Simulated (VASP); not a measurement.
# VASP 6.6.1 run: TlF

INCAR

```
ISMEAR = -1
IBRION = -1
IVDW = 12
PREC = Accurate
EDIFF = 1E-7
ENCUT = 520
LWAVE = .FALSE.
NELM = 77
METAGGA = M06L
NBANDS = 17
NSW = 0
ISIF = 2
LASPH = .TRUE.
LCHARG = .FALSE.
LREAL = .FALSE.
SIGMA = 0.02
```

KPOINTS

```
KPOINTS created by Atomic Simulation Environment
0
Gamma
6 6 6
0 0 0
```

POSCAR

```
Tl F
 1.0000000000000000
     0.0335000000000000    2.7654999999999998    2.7216999999999998
     2.7812999999999999    0.0491000000000000    2.7061000000000002
     2.8409000000000000    2.8094999999999999   -0.0106000000000000
 Tl  F
   1   1
Cartesian
  2.9683951999999998  2.9579603999999997  5.3592400999999992
  2.7544770999999999  2.8982214599999998  2.8161639399999996
```

The recommended PBE PAW datasets give the neutral cell 20 valence electrons.

Command

```
mpirun -np 1 vasp_std
```

Q: How does this run end, and what does it give?

A: VASP stopped before the first electronic step.

Standard output (part)

```
POSCAR found type information on POSCAR TlF
 POSCAR found :  2 types and       2 ions
|                     _     ____    _    _    _____     _                     |
|                    | |   | |_) | | |  | | | |  __    | |                    |
|                    |_|   |  _ <  | |  | | | | |_ |   |_|                    |
|                     _    | |_) | | |__| | | |__| |    _                     |
|     version 4: No match for m06l                                            |
|     If you are not a developer, you should not encounter this problem.      |
|     Please submit a bug report.                                             |
```

The VASP run behind this (2 atoms in its input) lasted 0.9 s of wall time on one MPI rank of Intel Xeon Platinum 8488C. The host was shared with other jobs.
